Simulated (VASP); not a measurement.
Computed with r2SCAN meta-GGA, VASP's PBE PAW potentials (set 64) (plane waves; VASP).

VASP ran on this input.

File POSCAR:
```
ScCo
3.142260
  1.0000000000   0.0000000000   0.0000000000
  0.0000000000   1.0000000000   0.0000000000
  0.0000000000   0.0000000000   1.0000000000
Sc Co
1 1
Cartesian
  0.5000000000   0.5159121142   0.5000000000
  0.0000000000   0.0000000000   0.0000000000
```

KPOINTS:
```
Automatic mesh
0
Gamma
10 10 10
0 0 0
```

### INCAR
```
ALGO = Normal   # blocked Davidson
METAGGA = R2SCAN
LMAXMIX = 4
LWAVE = .False.
LMIXTAU = .True.
ISPIN = 2   # spin-polarised
LCHARG = .False.
PREC = Accurate
SYSTEM = ScCo
ISMEAR = 1
ISIF = 2   # forces and stress, cell fixed
LREAL = .False.
EDIFF = 1E-7   # SCF stop (eV)
LORBIT = 10
SIGMA = 0.1
ENCUT = 480   # plane-wave cut-off (eV)
LASPH = .True.
NELM = 100   # most electronic steps
```

POTCAR, in this order: Sc_sv Co (PBE.64 set). Program: vasp_std. The INCAR's line for the spin-polarised start is left out here.

The resulting files:

File OSZICAR:
```
       N       E                     dE             d eps       ncg     rms          rms(c)
DAV:   1     0.197049686629E+03    0.19705E+03   -0.92880E+03  7152   0.156E+03
DAV:   2    -0.215685568362E+02   -0.21862E+03   -0.21452E+03  7864   0.516E+02
DAV:   3    -0.306240463143E+02   -0.90555E+01   -0.88352E+01 10558   0.128E+02
DAV:   4    -0.308296434121E+02   -0.20560E+00   -0.20450E+00  9204   0.164E+01
DAV:   5    -0.308376228230E+02   -0.79794E-02   -0.79762E-02 10740   0.313E+00    0.158E+01
DAV:   6    -0.319099596090E+02   -0.10723E+01   -0.57631E+01  7326   0.111E+02    0.230E+01
DAV:   7    -0.251244406605E+02    0.67855E+01   -0.19162E+01  8566   0.611E+01    0.306E+00
DAV:   8    -0.253190766888E+02   -0.19464E+00   -0.39230E+00 12352   0.182E+01    0.535E+00
DAV:   9    -0.251204124271E+02    0.19866E+00   -0.11349E+00 12312   0.131E+01    0.163E+00
DAV:  10    -0.251636224892E+02   -0.43210E-01   -0.14070E-01  8820   0.471E+00    0.119E+00
DAV:  11    -0.251877003443E+02   -0.24078E-01   -0.15161E-01 10904   0.340E+00    0.698E-01
DAV:  12    -0.252049159468E+02   -0.17216E-01   -0.11660E-01 11274   0.281E+00    0.493E-01
DAV:  13    -0.252074596129E+02   -0.25437E-02   -0.23685E-02 10124   0.145E+00    0.212E-01
DAV:  14    -0.252075002025E+02   -0.40590E-04   -0.43245E-03 11042   0.639E-01    0.706E-02
DAV:  15    -0.252075801052E+02   -0.79903E-04   -0.29957E-04  7956   0.211E-01    0.282E-02
DAV:  16    -0.252075871077E+02   -0.70024E-05   -0.59669E-05 10900   0.698E-02    0.139E-02
DAV:  17    -0.252075911003E+02   -0.39926E-05   -0.31281E-05 11234   0.449E-02    0.936E-03
DAV:  18    -0.252075920490E+02   -0.94867E-06   -0.25716E-06 10280   0.177E-02    0.818E-03
DAV:  19    -0.252075915150E+02    0.53396E-06   -0.30001E-06  9368   0.164E-02    0.283E-03
DAV:  20    -0.252075914463E+02    0.68670E-07   -0.45015E-07  7354   0.583E-03
   1 F= -.25207591E+02 E0= -.25207549E+02  d E =-.126418E-03  mag=     0.2196
```

### OUTCAR
```
------------------------ aborting loop because EDIFF is reached ----------------------------------------
  FORCE on cell =-STRESS in cart. coord.  units (eV):
  Direction    XX          YY          ZZ          XY          YZ          ZX
  --------------------------------------------------------------------------------------
  Total        0.0274779      0.0202750      0.0274779     -0.0000000     -0.0000000      0.0000000
  in kB        1.4189542      1.0469947      1.4189542     -0.0000000     -0.0000000      0.0000000
  external PRESSURE =       1.2949677 kB  Pullay stress =       0.0000000 kB
  volume of cell :       31.03
      direct lattice vectors                 reciprocal lattice vectors
     3.142260000  0.000000000  0.000000000     0.318242284  0.000000000  0.000000000
     0.000000000  3.142260000  0.000000000     0.000000000  0.318242284  0.000000000
     0.000000000  0.000000000  3.142260000     0.000000000  0.000000000  0.318242284
 POSITION                                       TOTAL-FORCE (eV/Angst)
 -----------------------------------------------------------------------------------
      1.57113      1.62113      1.57113         0.000000     -0.235053     -0.000000
      0.00000      0.00000      0.00000        -0.000000      0.235053      0.000000
 -----------------------------------------------------------------------------------
    total drift:                                0.000000     -0.000316     -0.000001
  FREE ENERGIE OF THE ION-ELECTRON SYSTEM (eV)
  ---------------------------------------------------
  free  energy   TOTEN  =       -25.2075914463 eV

  energy  without entropy=      -25.2074650279  energy(sigma->0) =      -25.20754931

 total charge

# of ion       s       p       d       tot
------------------------------------------
    1        2.262   6.187   1.096   9.544
    2        0.536   0.347   7.333   8.216
--------------------------------------------------
tot          2.797   6.534   8.429  17.760

 magnetization (x)

# of ion       s       p       d       tot
------------------------------------------
    1       -0.030  -0.068  -0.388  -0.486
    2        0.034  -0.122   1.177   1.089
--------------------------------------------------
tot          0.004  -0.190   0.789   0.603
```
(Selected blocks of OUTCAR.)

The run has a spin-polarised start.

The structure comes from a computed database's ScCo entry (Pm-3m); how it stands against other phases isn't given here. This cell was strained or had an atom moved on purpose.
